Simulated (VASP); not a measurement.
These are PBE GGA with D3 dispersion (Becke-Johnson damping), VASP's PBE PAW potentials (set 64) (plane waves; VASP) values and carry that method's errors.

VASP input:

**KPOINTS**
```
K-points
0
Gamma
5 5 1
0 0 0
```

INCAR:
```
! general
SYSTEM   =  WS2 on Ni
PREC     =  Normal
ENCUT    =  350   ! plane-wave cut-off (eV)
LREAL    =  Auto   ! projection in real space or not
LASPH    =  .TRUE.
SYMPREC  =  1E-4

! electronic loop
EDIFF    =  1E-6   ! SCF stop (eV)
NELM     =  100   ! most electronic steps
NELMIN   =  4
ALGO     =  Normal   ! blocked Davidson
LMAXMIX  =  6   ! l cut-off of mixed one-centre charges

! smearing
ISMEAR   =  1   ! Methfessel-Paxton
SIGMA    =  0.1   ! width (eV)

! functional
GGA      =  PE   ! PBE
IVDW     =  12   ! D3, Becke-Johnson

! spin
ISPIN    =  2   ! spin-polarised
MAGMOM   =  0.7 0.7 0.7 0.7 0.7 0.7 0.7 0.7 0.7 0.7 0.7 0.7 0.7 0.7 0.7 0.7 0.7 0.7 0.7 0.7 0.7 0.7 0.7 0.7 0.7 0.7 0.7 0.7 0.0 0.0 0.0 0.0 0.0 0.0 0.0 0.0 0.0 0.0 0.0 0.0

! output
LWAVE    =  .FALSE.
LCHARG   =  .FALSE.
LORBIT   =  11   ! lm-projected
LVHAR    =  .TRUE.

! other
LDIPOL   =  .TRUE.
IDIPOL   =  3
DIPOL    =  0.5 0.5 0.5
```

### POSCAR
```
WS2 on Ni
6.30
  1.0000000000   0.0000000000   0.0000000000
 -0.5000000000   0.8660253968   0.0000000000
  0.0000000000   0.0000000000   4.3096411111
Ni W S
28 4 8
Direct
  0.0000000000   0.0000000000   0.2760587990
  0.2372756478   0.0481609087   0.3540848830
  0.1860766853   0.2338592034   0.4354930167
  0.0000000000   0.0000000000   0.5270324999
  0.1425582277   0.4283766419   0.2761209682
  0.3788231394   0.4734334450   0.3535268718
  0.3333330000   0.6666670000   0.4303451965
  0.1423830086   0.4295021839   0.5060647097
  0.2858184142   0.8574417723   0.2761209682
  0.5265665550   0.9053896944   0.3535268718
  0.4786254546   0.0957209673   0.4299091295
  0.2871191753   0.8576169914   0.5060647097
  0.4284744753   0.2858873434   0.2755078616
  0.6666670000   0.3333330000   0.3522190646
  0.6170955127   0.5213745454   0.4299091295
  0.4289697888   0.2838776181   0.5067084418
  0.5716233581   0.7141815858   0.2761209682
  0.8108852610   0.7627243522   0.3540848830
  0.7661407966   0.9522174820   0.4354930167
  0.5704978161   0.7128808247   0.5060647097
  0.7141126566   0.1425871320   0.2755078616
  0.9518390913   0.1891147390   0.3540848830
  0.9042790327   0.3829044873   0.4299091295
  0.7161223819   0.1450921708   0.5067084418
  0.8574128680   0.5715255247   0.2755078616
  0.0946103056   0.6211768606   0.3535268718
  0.0477825180   0.8139233147   0.4354930167
  0.8549078292   0.5710302112   0.5067084418
  0.6666670000   0.3333330000   0.6567214832
  0.6662491358   0.8332705968   0.6559502088
  0.1670224610   0.3337508642   0.6559502088
  0.1667294032   0.8329775390   0.6559502088
  0.4971582603   0.4998365561   0.7139361063
  0.4998293891   0.4986206392   0.5978206454
  0.5001634439   0.9973217040   0.7139361063
  0.5013793608   0.0012087498   0.5978206454
  0.0026782960   0.5028417397   0.7139361063
  0.9987912502   0.5001706109   0.5978206454
  0.0000000000   0.0000000000   0.7137114000
  0.0000000000   0.0000000000   0.5950990288
```

POTCAR, in this order: Ni W S (PBE.64 set). Program: vasp_std. Read from the step before: WAVECAR.

The resulting files:

OSZICAR:
```
       N       E                     dE             d eps       ncg     rms          rms(c)
DAV:   1    -0.238999470888E+03   -0.23900E+03   -0.93202E-01  7115   0.101E+01    0.154E+01
DAV:   2    -0.469108004146E+03   -0.23011E+03   -0.68767E+01  5887   0.259E+02    0.139E+02
DAV:   3    -0.252236032673E+03    0.21687E+03   -0.11369E+02  7315   0.880E+01    0.644E+01
DAV:   4    -0.237409173052E+03    0.14827E+02   -0.60478E+01  6576   0.504E+01    0.134E+01
DAV:   5    -0.239281365873E+03   -0.18722E+01   -0.12433E+01  6256   0.296E+01    0.232E+01
DAV:   6    -0.239316468248E+03   -0.35102E-01   -0.77448E+00  5248   0.264E+01    0.244E+01
DAV:   7    -0.238500011276E+03    0.81646E+00   -0.22195E+00  5064   0.118E+01    0.130E+01
DAV:   8    -0.238287850068E+03    0.21216E+00   -0.46048E-01  5443   0.725E+00    0.860E+00
DAV:   9    -0.238251891425E+03    0.35959E-01   -0.31320E-01  5168   0.448E+00    0.659E+00
DAV:  10    -0.238349769280E+03   -0.97878E-01   -0.18314E-01  4912   0.446E+00    0.865E+00
DAV:  11    -0.238430194968E+03   -0.80426E-01   -0.98776E-02  5136   0.308E+00    0.957E+00
DAV:  12    -0.238371930277E+03    0.58265E-01   -0.57062E-02  5377   0.242E+00    0.782E+00
DAV:  13    -0.238310537678E+03    0.61393E-01   -0.39946E-02  6403   0.209E+00    0.546E+00
DAV:  14    -0.238293641982E+03    0.16896E-01   -0.34916E-02  6558   0.180E+00    0.420E+00
DAV:  15    -0.238277546573E+03    0.16095E-01   -0.22106E-02  5680   0.182E+00    0.320E+00
DAV:  16    -0.238261024732E+03    0.16522E-01   -0.26958E-02  5984   0.167E+00    0.145E+00
DAV:  17    -0.238258749810E+03    0.22749E-02   -0.11374E-02  6207   0.124E+00    0.469E-01
DAV:  18    -0.238260575493E+03   -0.18257E-02   -0.87006E-03  5854   0.869E-01    0.946E-01
DAV:  19    -0.238260901160E+03   -0.32567E-03   -0.24644E-03  5376   0.559E-01    0.103E+00
DAV:  20    -0.238260714046E+03    0.18711E-03   -0.16018E-03  4964   0.335E-01    0.716E-01
DAV:  21    -0.238260868374E+03   -0.15433E-03   -0.75789E-04  5344   0.316E-01    0.595E-01
DAV:  22    -0.238260906710E+03   -0.38336E-04   -0.59812E-04  5419   0.277E-01    0.417E-01
DAV:  23    -0.238260998107E+03   -0.91396E-04   -0.33393E-04  5520   0.184E-01    0.365E-01
DAV:  24    -0.238260915172E+03    0.82935E-04   -0.36482E-04  5502   0.188E-01    0.144E-01
DAV:  25    -0.238260494547E+03    0.42062E-03   -0.31082E-04  6186   0.809E-02    0.933E-02
DAV:  26    -0.238260280272E+03    0.21428E-03   -0.59617E-05  5159   0.529E-02    0.653E-02
DAV:  27    -0.238260169641E+03    0.11063E-03   -0.23148E-05  5414   0.276E-02    0.437E-02
DAV:  28    -0.238260184502E+03   -0.14861E-04   -0.19471E-05  4904   0.282E-02    0.387E-02
DAV:  29    -0.238260494300E+03   -0.30980E-03   -0.12190E-05  4819   0.276E-02    0.256E-02
DAV:  30    -0.238260856794E+03   -0.36249E-03   -0.14750E-05  5089   0.167E-02    0.199E-02
DAV:  31    -0.238261157534E+03   -0.30074E-03   -0.10711E-05  4574   0.108E-02    0.170E-02
DAV:  32    -0.238261336250E+03   -0.17872E-03   -0.71463E-06  4319   0.804E-03    0.999E-03
DAV:  33    -0.238261463679E+03   -0.12743E-03   -0.76973E-06  4090   0.913E-03    0.162E-02
DAV:  34    -0.238261504850E+03   -0.41171E-04   -0.30051E-06  3665   0.584E-03    0.114E-02
DAV:  35    -0.238261527728E+03   -0.22878E-04   -0.42067E-06  3804   0.402E-03    0.686E-03
DAV:  36    -0.238261522369E+03    0.53584E-05   -0.87063E-07  3198   0.357E-03    0.282E-03
DAV:  37    -0.238261518007E+03    0.43617E-05   -0.26674E-07  2654   0.251E-03    0.335E-03
DAV:  38    -0.238261518640E+03   -0.63242E-06   -0.18004E-07  2781   0.153E-03
   1 F= -.25454539E+03 E0= -.25454193E+03  d E =-.103568E-01  mag=    16.6437
```

**OUTCAR**
```
------------------------ aborting loop because EDIFF is reached ----------------------------------------
 Edisp (eV)  -16.28387
  FORCE on cell =-STRESS in cart. coord.  units (eV):
  Direction    XX          YY          ZZ          XY          YZ          ZX
  --------------------------------------------------------------------------------------
  Total      15.52374    15.52374    -8.37131    -0.00003     0.00000     0.00000
  in kB      26.65101    26.65101   -14.37179    -0.00005     0.00000     0.00000
  external pressure =       12.98 kB  Pullay stress =        0.00 kB
  volume of cell :      933.24
      direct lattice vectors                 reciprocal lattice vectors
     6.300000000  0.000000000  0.000000000     0.158730159  0.091642901  0.000000000
    -3.150000000  5.455960000  0.000000000     0.000000000  0.183285801  0.000000000
     0.000000000  0.000000000 27.150739000     0.000000000  0.000000000  0.036831410
 POSITION                                       TOTAL-FORCE (eV/Angst)
 -----------------------------------------------------------------------------------
      0.00000      0.00000      7.49520        -0.000000      0.000000      0.377181
      1.34313      0.26276      9.61367         0.045715     -0.030408      0.125642
      0.43563      1.27593     11.82396         0.036551      0.087991     -0.542930
      0.00000      0.00000     14.30932        -0.000000      0.000000     -5.399894
     -0.45127      2.33721      7.49689         0.019924      0.002543      0.350388
      0.89527      2.58303      9.59852        -0.037889      0.113708      0.042886
     -0.00000      3.63731     11.68419        -0.000000      0.000000     -0.307564
     -0.45592      2.34335     13.74003        -0.183033      0.014061      0.180786
     -0.90029      4.67817      7.49689        -0.007760     -0.018526      0.350388
      0.46539      4.93977      9.59852        -0.079530     -0.089667      0.042886
      2.71382      0.52225     11.67235        -0.076775     -0.010229     -0.155747
     -0.89264      4.67912     13.74003         0.103694      0.151481      0.180786
      1.79884      1.55979      7.48024        -0.010738      0.001050      0.335552
      3.15000      1.81865      9.56301         0.000000      0.000000      0.025210
      2.24537      2.84460     11.67235         0.029529      0.071604     -0.155747
      1.80830      1.54882     13.75751        -0.120075      0.090787      0.138296
      1.35156      3.89655      7.49689        -0.012164      0.015983      0.350388
      2.70600      4.16139      9.61367        -0.049192     -0.024386      0.125642
      1.82720      5.19526     11.82396        -0.094479     -0.012341     -0.542930
      1.34856      3.88945     13.74003         0.079340     -0.165542      0.180786
      4.04976      0.77795      7.48024         0.004460     -0.009824      0.335552
      5.40087      1.03180      9.61367         0.003477      0.054794      0.125642
      4.49081      2.08911     11.67235         0.047246     -0.061375     -0.155747
      4.05453      0.79162     13.75751        -0.018586     -0.149382      0.138296
      3.60140      3.11822      7.48024         0.006278      0.008774      0.335552
     -1.36066      3.38912      9.59852         0.117419     -0.024041      0.042886
     -2.26283      4.44073     11.82396         0.057927     -0.075650     -0.542930
      3.58717      3.11552     13.75751         0.138662      0.058595      0.138296
      3.15000      1.81865     17.83047         0.000000      0.000000     -0.302725
      1.57257      4.54629     17.80953         0.248741     -0.004310     -0.302635
      0.00093      1.82093     17.80953        -0.128103     -0.213261     -0.302635
     -1.57348      4.54469     17.80953        -0.120638      0.217571     -0.302635
      1.55761      2.72709     19.38389         0.191375      0.019492      0.182935
      1.57827      2.72045     16.23127        -0.014781      0.012292     -0.261807
      0.00947      5.44135     19.38389        -0.112568      0.155990      0.182935
      3.15488      0.00659     16.23127        -0.003255     -0.018947     -0.261807
     -1.56708      2.74348     19.38389        -0.078807     -0.175482      0.182935
      4.71685      2.72891     16.23127         0.018036      0.006654     -0.261807
      0.00000      0.00000     19.37779         0.000000      0.000000     -0.064418
      0.00000      0.00000     16.15738         0.000000      0.000000      5.392120
 -----------------------------------------------------------------------------------
    total drift:                                0.000007      0.000023      0.069897
  FREE ENERGIE OF THE ION-ELECTRON SYSTEM (eV)
  ---------------------------------------------------
  free  energy   TOTEN  =      -254.5453869073 eV

  energy  without entropy=     -254.5350301356  energy(sigma->0) =     -254.54193465

 total charge

# of ion       s       p       d       tot
------------------------------------------
    1        0.522   0.440   8.318   9.280
    2        0.515   0.532   8.337   9.385
    3        0.520   0.538   8.337   9.395
    4        0.560   0.629   8.490   9.679
    5        0.521   0.440   8.319   9.281
    6        0.517   0.535   8.336   9.388
    7        0.521   0.548   8.345   9.414
    8        0.517   0.467   8.361   9.346
    9        0.521   0.440   8.319   9.281
   10        0.517   0.535   8.336   9.388
   11        0.523   0.552   8.340   9.415
   12        0.517   0.467   8.361   9.346
   13        0.522   0.439   8.320   9.282
   14        0.524   0.548   8.334   9.406
   15        0.523   0.552   8.340   9.415
   16        0.513   0.468   8.364   9.345
   17        0.521   0.440   8.319   9.281
   18        0.515   0.532   8.337   9.385
   19        0.520   0.538   8.337   9.395
   20        0.517   0.467   8.361   9.346
   21        0.522   0.439   8.320   9.282
   22        0.515   0.532   8.337   9.385
   23        0.523   0.552   8.340   9.415
   24        0.513   0.468   8.364   9.345
   25        0.522   0.439   8.320   9.282
   26        0.517   0.535   8.336   9.388
   27        0.520   0.538   8.337   9.395
   28        0.513   0.468   8.364   9.345
   29        0.563   0.709   4.289   5.560
   30        0.562   0.706   4.293   5.561
   31        0.562   0.706   4.293   5.561
   32        0.562   0.706   4.293   5.561
   33        1.359   2.364   0.000   3.723
   34        1.358   2.342   0.000   3.700
   35        1.359   2.364   0.000   3.723
   36        1.358   2.342   0.000   3.700
   37        1.359   2.364   0.000   3.723
   38        1.358   2.342   0.000   3.700
   39        1.359   2.361   0.000   3.720
   40        1.342   2.394   0.000   3.736
--------------------------------------------------
tot         27.677  35.778 250.799 314.253

...
```
(Selected blocks of OUTCAR.)

This is a single-point run at an unrelaxed geometry: one Ni and one S atom at the interface stand only 1.85 Å apart and are pushed apart with forces of about 5.4 eV/Å.  The moments were started parallel, and other spin orders were not tried in this run.

The cell is a stack of two materials on one in-plane lattice, with the nickel compressed in the plane to fit.
